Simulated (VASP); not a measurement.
Calculation: PBE GGA, VASP's PBE PAW potentials (set 64) (plane waves; VASP 6.6.1).

VASP ran on this input.

File KPOINTS:
```
Automatic mesh
0
Gamma
6 6 1
0 0 0
```

### INCAR
```
ALGO = Normal
DIPOL = 0.5 0.5 0.5
EDIFF = 1E-5
EDIFFG = -0.03
ENCUT = 400
GGA = PE
IBRION = 2
IDIPOL = 3
ISIF = 2
ISMEAR = 1
LASPH = .TRUE.
LCHARG = .FALSE.
LDIPOL = .TRUE.
LMAXMIX = 6
LREAL = .FALSE.
LWAVE = .TRUE.
NELM = 100
NELMIN = 4
NSW = 50
PREC = Normal
SIGMA = 0.1
SYSTEM = Ir16HO
```

### POSCAR
```
Ir16HO
1
    5.4755939286     0.0000000000     0.0000000000
    2.7377969643     4.7420032037     0.0000000000
    0.0000000000     0.0000000000    20.8222511938
Ir O H
16 1 1
Direct
  0.0000000000   0.0000000000   0.3389650000
  0.5000000000   0.0000000000   0.3389650000
  0.0000000000   0.5000000000   0.3389650000
  0.5000000000   0.5000000000   0.3389650000
  0.1666670000   0.1666670000   0.4463220000
  0.6666670000   0.1666670000   0.4463220000
  0.1666670000   0.6666670000   0.4463220000
  0.6666670000   0.6666670000   0.4463220000
 -0.1666670000   0.3333330000   0.5536780000
  0.3333330000   0.3333330000   0.5536780000
 -0.1666670000   0.8333330000   0.5536780000
  0.3333330000   0.8333330000   0.5536780000
  0.0000000000   0.0000000000   0.6610350000
  0.5000000000   0.0000000000   0.6610350000
  0.0000000000   0.5000000000   0.6610350000
  0.5000000000   0.5000000000   0.6610350000
  0.0000000000   0.0000000000   0.7612720000
  0.0000000000   0.0000000000   0.8087270000
```

POTCAR, in this order: Ir O H (PBE.64 set). Program: vasp_std.

Unless said otherwise, spin-orbit coupling is left out, though it shifts the bands of the heavy elements here.

Predict the energy per atom (σ→0), band gap (on the k-mesh).

```yaml
energy per atom (σ→0): -7.991 eV/atom
band gap (on the k-mesh): none (metal, semimetal or under 0.01 eV)
```

### OSZICAR
```
...
  19 F= -.14383912E+03 E0= -.14383847E+03  d E =-.885010E-03
       N       E                     dE             d eps       ncg     rms          rms(c)
DAV:   1    -0.143839180473E+03   -0.61248E-04   -0.10692E-02  1260   0.297E-01    0.419E-02
DAV:   2    -0.143841689756E+03   -0.25093E-02   -0.83628E-03  2456   0.456E-01    0.511E-01
DAV:   3    -0.143839179241E+03    0.25105E-02   -0.85672E-03  2432   0.463E-01    0.510E-02
DAV:   4    -0.143839194463E+03   -0.15222E-04   -0.11307E-04  1524   0.507E-02    0.369E-02
DAV:   5    -0.143839186050E+03    0.84135E-05   -0.22970E-05   888   0.297E-02
  20 F= -.14383919E+03 E0= -.14383854E+03  d E =-.646640E-04
```

The cell is a thin slab with vacuum, built from Ir (fcc): (111) face, OH adsorbed on top of an Ir atom. The O–H bond starts along the surface normal and symmetry holds it upright through the relaxation, so the energy is that of upright OH; a tilted OH, which can lie lower, was not tried.
